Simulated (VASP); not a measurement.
Level of theory: PBEsol GGA, VASP's PBE PAW potentials (set 64) (plane waves; VASP 6.6.1).

VASP input:

**POSCAR**
```
FeSi2
1
    4.9071550000    -3.8488200000     0.0000000000
    4.9071550000     3.8488200000     0.0000000000
    0.0000000000     0.0000000000     7.7500300000
Fe Si
8 16
Direct
  0.7907330000   0.2076440000   0.3188270000
  0.1942260000   0.8140330000   0.6867140000
  0.6830030000   0.3130120000   0.8226130000
  0.2869130000   0.6767840000   0.1904380000
  0.7078010000   0.7108820000   0.0056510000
  0.2864300000   0.2980220000  -0.0073140000
  0.7760340000   0.7720640000   0.5238140000
  0.2090470000   0.2308770000   0.5052850000
  0.5776650000   0.6475280000   0.7212240000
  0.4382790000   0.3201690000   0.2586720000
  0.8951280000   0.8315280000   0.2193440000
  0.0697950000   0.1763490000   0.7789130000
  0.6800140000   0.5796000000   0.2710610000
  0.3355930000   0.4131040000   0.7336870000
  0.8452410000   0.9070240000   0.7854150000
  0.1950670000   0.0833420000   0.2297590000
  0.8651940000   0.4115700000   0.5430790000
  0.1400620000   0.5970780000   0.4504610000
  0.6417580000   0.0810040000   0.0474770000
  0.3552890000   0.8998190000   0.9381710000
  0.4169950000   0.8765310000   0.4465620000
  0.6175200000   0.1470260000   0.5521570000
  0.0838420000   0.6424930000   0.9436010000
  0.9083710000   0.3625160000   0.0343900000
```

**KPOINTS**
```
Automatic
0
gamma
4 4 3
```

### INCAR
```
! general
SYSTEM   =  FeSi2
PREC     =  Accurate
ENCUT    =  300   ! plane-wave cut-off (eV)
LREAL    =  Auto
LASPH    =  T   ! aspherical one-centre terms

! electronic loop
EDIFF    =  1E-6
NELM     =  100
ALGO     =  Normal   ! blocked Davidson
LMAXMIX  =  4   ! l cut-off of mixed one-centre charges

! smearing
ISMEAR   =  0
SIGMA    =  0.02   ! width (eV)

! functional
GGA      =  PS

! ions
IBRION   =  2   ! conjugate gradients
NSW      =  50
ISIF     =  3   ! ions, shape and volume
EDIFFG   =  -0.01

! output
LWAVE    =  F
LCHARG   =  F
```

POTCAR, in this order: Fe Si (PBE.64 set). Program: vasp_std.

The run wrote:

File OSZICAR:
```
...
DAV:   9    -0.176773637653E+03    0.41638E-05   -0.24120E-05  5768   0.494E-02    0.930E-03
DAV:  10    -0.176773638444E+03   -0.79077E-06   -0.88365E-06  4800   0.345E-02
  12 F= -.17677364E+03 E0= -.17677364E+03  d E =-.534732E-02
       N       E                     dE             d eps       ncg     rms          rms(c)
DAV:   1    -0.176773890425E+03   -0.25277E-03   -0.28276E-02  4009   0.671E-01    0.118E-01
DAV:   2    -0.176774256176E+03   -0.36575E-03   -0.51636E-03  6160   0.567E-01    0.212E-01
DAV:   3    -0.176773870702E+03    0.38547E-03   -0.31242E-03  6080   0.552E-01    0.124E-01
DAV:   4    -0.176773781610E+03    0.89092E-04   -0.70658E-04  6072   0.287E-01    0.433E-02
DAV:   5    -0.176773764880E+03    0.16730E-04   -0.72621E-05  6088   0.758E-02    0.261E-02
DAV:   6    -0.176773763416E+03    0.14641E-05   -0.57023E-05  5848   0.900E-02    0.229E-02
DAV:   7    -0.176773759082E+03    0.43335E-05   -0.16151E-05  5104   0.468E-02    0.589E-03
DAV:   8    -0.176773758904E+03    0.17834E-06   -0.15803E-06  2776   0.182E-02
  13 F= -.17677376E+03 E0= -.17677376E+03  d E =-.546778E-02
       N       E                     dE             d eps       ncg     rms          rms(c)
DAV:   1    -0.176775352793E+03   -0.15937E-02   -0.12419E-01  4004   0.121E+00    0.115E-01
DAV:   2    -0.176776075138E+03   -0.72235E-03   -0.58438E-03  6080   0.753E-01    0.293E-01
DAV:   3    -0.176775499790E+03    0.57535E-03   -0.25255E-03  5944   0.616E-01    0.618E-02
DAV:   4    -0.176775476248E+03    0.23542E-04   -0.28569E-04  6048   0.150E-01    0.612E-02
DAV:   5    -0.176775470465E+03    0.57827E-05   -0.29266E-04  6064   0.206E-01    0.566E-02
DAV:   6    -0.176775447578E+03    0.22887E-04   -0.89485E-05  6256   0.109E-01    0.228E-02
DAV:   7    -0.176775445563E+03    0.20144E-05   -0.32854E-05  5880   0.656E-02    0.162E-02
DAV:   8    -0.176775444512E+03    0.10516E-05   -0.15526E-05  5179   0.408E-02    0.960E-03
DAV:   9    -0.176775443772E+03    0.73953E-06   -0.47524E-06  4568   0.218E-02
  14 F= -.17677544E+03 E0= -.17677544E+03  d E =-.168487E-02
       N       E                     dE             d eps       ncg     rms          rms(c)
DAV:   1    -0.176775563197E+03   -0.11869E-03   -0.16711E-02  4004   0.443E-01    0.430E-02
DAV:   2    -0.176775668819E+03   -0.10562E-03   -0.82470E-04  6104   0.286E-01    0.112E-01
DAV:   3    -0.176775583538E+03    0.85282E-04   -0.35982E-04  5928   0.233E-01    0.224E-02
DAV:   4    -0.176775581364E+03    0.21731E-05   -0.40757E-05  6088   0.573E-02    0.239E-02
DAV:   5    -0.176775579617E+03    0.17470E-05   -0.39417E-05  5848   0.761E-02    0.194E-02
DAV:   6    -0.176775576923E+03    0.26944E-05   -0.98420E-06  4883   0.369E-02    0.835E-03
DAV:   7    -0.176775576625E+03    0.29845E-06   -0.37056E-06  3880   0.251E-02
  15 F= -.17677558E+03 E0= -.17677558E+03  d E =-.181772E-02
       N       E                     dE             d eps       ncg     rms          rms(c)
DAV:   1    -0.176776219121E+03   -0.64220E-03   -0.58134E-02  4004   0.989E-01    0.186E-01
DAV:   2    -0.176776993226E+03   -0.77411E-03   -0.12315E-02  6144   0.831E-01    0.296E-01
DAV:   3    -0.176775998612E+03    0.99461E-03   -0.72775E-03  6112   0.688E-01    0.117E-01
DAV:   4    -0.176775956784E+03    0.41828E-04   -0.76950E-04  6040   0.288E-01    0.710E-02
DAV:   5    -0.176775907453E+03    0.49331E-04   -0.17070E-04  6075   0.105E-01    0.178E-02
DAV:   6    -0.176775919857E+03   -0.12404E-04   -0.86941E-05  6088   0.108E-01    0.423E-02
DAV:   7    -0.176775906222E+03    0.13635E-04   -0.45254E-05  6072   0.834E-02    0.540E-03
DAV:   8    -0.176775906764E+03   -0.54167E-06   -0.45487E-06  4272   0.236E-02
  16 F= -.17677591E+03 E0= -.17677591E+03  d E =-.330139E-03
       N       E                     dE             d eps       ncg     rms          rms(c)
DAV:   1    -0.176775911464E+03   -0.52415E-05   -0.34281E-04  4239   0.794E-02    0.148E-02
DAV:   2    -0.176775916830E+03   -0.53663E-05   -0.74340E-05  6072   0.659E-02    0.237E-02
DAV:   3    -0.176775910741E+03    0.60890E-05   -0.45912E-05  5752   0.584E-02    0.111E-02
DAV:   4    -0.176775910207E+03    0.53415E-06   -0.59661E-06  4355   0.266E-02
  17 F= -.17677591E+03 E0= -.17677591E+03  d E =-.333582E-03
       N       E                     dE             d eps       ncg     rms          rms(c)
DAV:   1    -0.176775915454E+03   -0.47128E-05   -0.13295E-03  4019   0.149E-01    0.300E-02
DAV:   2    -0.176775938402E+03   -0.22948E-04   -0.32835E-04  6160   0.139E-01    0.505E-02
DAV:   3    -0.176775911362E+03    0.27040E-04   -0.19719E-04  6096   0.124E-01    0.237E-02
DAV:   4    -0.176775908775E+03    0.25870E-05   -0.28299E-05  5544   0.567E-02    0.105E-02
DAV:   5    -0.176775908694E+03    0.81200E-07   -0.54049E-06  4416   0.243E-02
  18 F= -.17677591E+03 E0= -.17677591E+03  d E =-.332069E-03
       N       E                     dE             d eps       ncg     rms          rms(c)
DAV:   1    -0.176776557197E+03   -0.64842E-03   -0.35810E-02  4750   0.943E-01    0.229E-01
DAV:   2    -0.176777789626E+03   -0.12324E-02   -0.19599E-02  6214   0.105E+00    0.375E-01
DAV:   3    -0.176776037507E+03    0.17521E-02   -0.11471E-02  6166   0.782E-01    0.688E-02
DAV:   4    -0.176776070139E+03   -0.32632E-04   -0.48254E-04  6123   0.196E-01    0.853E-02
DAV:   5    -0.176776005971E+03    0.64168E-04   -0.21357E-04  6070   0.162E-01    0.166E-02
DAV:   6    -0.176776010001E+03   -0.40302E-05   -0.42463E-05  5952   0.680E-02    0.258E-02
DAV:   7    -0.176776005393E+03    0.46075E-05   -0.18264E-05  5254   0.522E-02    0.627E-03
DAV:   8    -0.176776005228E+03    0.16491E-06   -0.16660E-06  2584   0.154E-02
  19 F= -.17677601E+03 E0= -.17677601E+03  d E =-.965345E-04
       N       E                     dE             d eps       ncg     rms          rms(c)
DAV:   1    -0.176776024626E+03   -0.19233E-04   -0.10727E-03  4750   0.164E-01    0.382E-02
DAV:   2    -0.176776060467E+03   -0.35841E-04   -0.52737E-04  6214   0.175E-01    0.629E-02
DAV:   3    -0.176776014100E+03    0.46367E-04   -0.31558E-04  6150   0.143E-01    0.227E-02
DAV:   4    -0.176776012470E+03    0.16294E-05   -0.27500E-05  5763   0.533E-02    0.115E-02
DAV:   5    -0.176776011894E+03    0.57585E-06   -0.46516E-06  4047   0.189E-02
  20 F= -.17677601E+03 E0= -.17677601E+03  d E =-.103201E-03
       N       E                     dE             d eps       ncg     rms          rms(c)
DAV:   1    -0.176776013708E+03   -0.12379E-05   -0.15537E-04  4794   0.640E-02    0.158E-02
DAV:   2    -0.176776021202E+03   -0.74937E-05   -0.92623E-05  6003   0.779E-02    0.288E-02
DAV:   3    -0.176776013234E+03    0.79676E-05   -0.59248E-05  5811   0.740E-02    0.153E-02
DAV:   4    -0.176776011799E+03    0.14357E-05   -0.92671E-06  4852   0.329E-02    0.459E-03
DAV:   5    -0.176776011968E+03   -0.16944E-06   -0.75821E-07  2132   0.119E-02
  21 F= -.17677601E+03 E0= -.17677601E+03  d E =-.103274E-03
       N       E                     dE             d eps       ncg     rms          rms(c)
DAV:   1    -0.176776063784E+03   -0.51986E-04   -0.75688E-03  4004   0.325E-01    0.496E-02
DAV:   2    -0.176776128880E+03   -0.65096E-04   -0.92157E-04  6152   0.231E-01    0.852E-02
DAV:   3    -0.176776065430E+03    0.63450E-04   -0.53583E-04  6096   0.221E-01    0.494E-02
DAV:   4    -0.176776051668E+03    0.13762E-04   -0.11908E-04  6072   0.118E-01    0.209E-02
DAV:   5    -0.176776047857E+03    0.38108E-05   -0.15278E-05  5499   0.322E-02    0.963E-03
DAV:   6    -0.176776049085E+03   -0.12275E-05   -0.14005E-05  5104   0.449E-02    0.153E-02
DAV:   7    -0.176776047395E+03    0.16897E-05   -0.54947E-06  4328   0.303E-02    0.267E-03
DAV:   8    -0.176776047404E+03   -0.84638E-08   -0.61550E-07  2242   0.956E-03
  22 F= -.17677605E+03 E0= -.17677605E+03  d E =-.354356E-04
```

OUTCAR:
```
------------------------ aborting loop because EDIFF is reached ----------------------------------------
  FORCE on cell =-STRESS in cart. coord.  units (eV):
  Direction    XX          YY          ZZ          XY          YZ          ZX
  --------------------------------------------------------------------------------------
  Total        0.0424044      0.0341894      0.0559177      0.0023609      0.0017877     -0.0139176
  in kB        0.2324968      0.1874554      0.3065886      0.0129447      0.0098016     -0.0763081
  external PRESSURE =       0.2421803 kB  Pullay stress =       0.0000000 kB
  volume of cell :      292.22
      direct lattice vectors                 reciprocal lattice vectors
     4.893853128 -3.854351131  0.000088413     0.102169870 -0.129722396 -0.000002521
     4.893828292  3.854398442  0.000121591     0.102168616  0.129723054 -0.000001412
     0.000149110 -0.000033099  7.745873858    -0.000002770 -0.000000556  0.129100992
 POSITION                                       TOTAL-FORCE (eV/Angst)
 -----------------------------------------------------------------------------------
      4.89402     -2.37128      2.42092        -0.000761     -0.002594     -0.000089
      4.89398      2.37149      5.32513        -0.002203      0.000472      0.001558
      4.89390     -1.48288      6.29388        -0.000472      0.000148     -0.000787
      4.89392      1.48305      1.45230         0.000137     -0.002547     -0.000183
      7.01006     -0.00009      7.74588        -0.003123      0.001010      0.001275
      2.77816     -0.00001      7.74590        -0.000978     -0.001246      0.001096
      7.67179      0.00000      3.87312         0.001599      0.000708     -0.000342
      2.11586     -0.00002      3.87311         0.001757      0.000035     -0.001010
      6.13176      0.34480      5.62868        -0.000303      0.001113      0.002164
      3.65630     -0.34493      2.11723         0.001009      0.001318     -0.000666
      8.55020     -0.34487      1.75619         0.000553      0.000092     -0.003112
      1.23802      0.34479      5.99023        -0.002251     -0.000572     -0.000052
      6.13235     -0.34491      2.11705        -0.005567      0.001435      0.002702
      3.65600      0.34495      5.62877         0.000959     -0.001248      0.000409
      8.54969      0.34521      5.99023         0.003940     -0.004062     -0.000472
      1.23840     -0.34474      1.75591        -0.003932     -0.000617     -0.000723
      6.14991     -1.74538      4.26083         0.000532      0.000720     -0.000990
      3.63765      1.74526      3.48565         0.000619      0.000560     -0.002287
      3.63737     -2.10909      0.38753         0.003175      0.000892      0.002160
      6.14976      2.10891      7.35848         0.002280      0.001346     -0.001973
      6.14989      1.74530      3.48547         0.000659      0.000116     -0.001218
      3.63772     -1.74525      4.26043        -0.000130     -0.000519      0.001742
      3.63769      2.10892      7.35831         0.001094      0.002488      0.000381
      6.14972     -2.10910      0.38766         0.001408      0.000953      0.000415
 -----------------------------------------------------------------------------------
    total drift:                                0.000329      0.000311      0.000172
  FREE ENERGIE OF THE ION-ELECTRON SYSTEM (eV)
  ---------------------------------------------------
  free  energy   TOTEN  =      -176.7760474036 eV

  energy  without entropy=     -176.7760474036  energy(sigma->0) =     -176.77604740

 reached required accuracy - stopping structural energy minimisation
```
(Selected blocks of OUTCAR.)

### CONTCAR
```
FeSi2
   1.00000000000000
     4.8938531282517568   -3.8543511309380047    0.0000884125710412
     4.8938282919998484    3.8543984419224349    0.0001215913703055
     0.0001491103438928   -0.0000330985919493    7.7458738581484452
  Fe              Si
     8    16
Direct
     0.8076228831831797    0.1924025304618128    0.3125304897526504
     0.1923681189249480    0.8076409567543094    0.6874641657509116
     0.6923559104332471    0.3076310405485572    0.8125339266425231
     0.3076227497489881    0.6923892203823143    0.1874790941004555
     0.7162087534292486    0.7161853244785068    0.9999817103735881
     0.2838265996408134    0.2838283218877985    0.9999950452478770
     0.7838155621981672    0.7838106627432770    0.5000029132952166
     0.2161702005102279    0.2161659239205540    0.5000159026423906
     0.5817384115079592    0.6711941696372740    0.7266509860880513
     0.4183036085346287    0.3288100470890766    0.2733269822913120
     0.9183066654183436    0.8288219127894413    0.2267026916356233
     0.0817460678234822    0.1712051013576208    0.7733412411997158
     0.6712780524184593    0.5817879200516226    0.2732959170616671
     0.3287716900107343    0.4182681701914913    0.7266694642705838
     0.8287237758144455    0.9182829898552677    0.7733209159973061
     0.1712436551613343    0.0818018142183858    0.2266863942463249
     0.8547396961955586    0.4019048449434384    0.5500609439286497
     0.1452496965550613    0.5980493762948880    0.4499897188352394
     0.6452257369598692    0.0980269175927186    0.0500209737445727
     0.3547287934918942    0.9018765487778138    0.9499694519367746
     0.4019191415978469    0.8547266004689180    0.4499599576322627
     0.5980523289549277    0.1452560214877437    0.5500166645582975
     0.0980692383299462    0.6452237362090358    0.9499541939719530
     0.9019126631567104    0.3547088478581362    0.0500312547960576
```

At this cut-off the stress carries a Pulay error, which pulls relaxed volumes low.

The structure is orthorhombic β-FeSi2 (space group Cmce) from a computed database, with its atoms displaced off their sites at the start. This run relaxes it. The run is one of a series of settings (EDIFFG = -0.01, IBRION = 2, ISIF = 3, NSW = 50 against the base run), some of them coarse on purpose. The run is not spin-polarised, so no magnetic state was tried.
